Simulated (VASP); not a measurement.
The cell holds one NbC (rock salt) (110) slab, with vacuum along c, ions free to move until forces fall under 0.03 eV/Å, no reconstruction beyond this cell, dipole correction on.

Data:

```
NbC
1.0
    3.16968     0.00000     0.00000
    0.00000     4.48260     0.00000
    0.00000     0.00000    24.55133
Nb C
6 6
Direct
  0.00000   0.00000   0.34590
  0.50000   0.50000   0.39934
  0.00000   0.00000   0.46662
  0.50000   0.50000   0.53338
  0.00000   0.00000   0.60066
  0.50000   0.50000   0.65410
  0.50000   0.00000   0.40190
  0.00000   0.50000   0.33808
  0.50000   0.00000   0.53190
  0.00000   0.50000   0.46810
  0.50000   0.00000   0.66192
  0.00000   0.50000   0.59810
```

Method: PBE GGA, VASP's PBE PAW potentials (set 64) (plane waves; VASP). Run with 450 eV cut-off, 9×6×1 Γ-centred mesh, first-order Methfessel-Paxton smearing of 0.10 eV, potentials Nb_sv C.

Slab and bulk use different k-meshes, so the surface energy is good to a few per cent at best.

Question: Predict its surface energy, work function, band gap (on the k-mesh).

Answer: 
```yaml
surface_energy: 185 meV/Å²
work_function: 3.83 eV
band gap (on the k-mesh): none (metal, semimetal or under 0.01 eV)
```

The cell is a thin slab with vacuum, built from NbC (rock salt): (110) face.
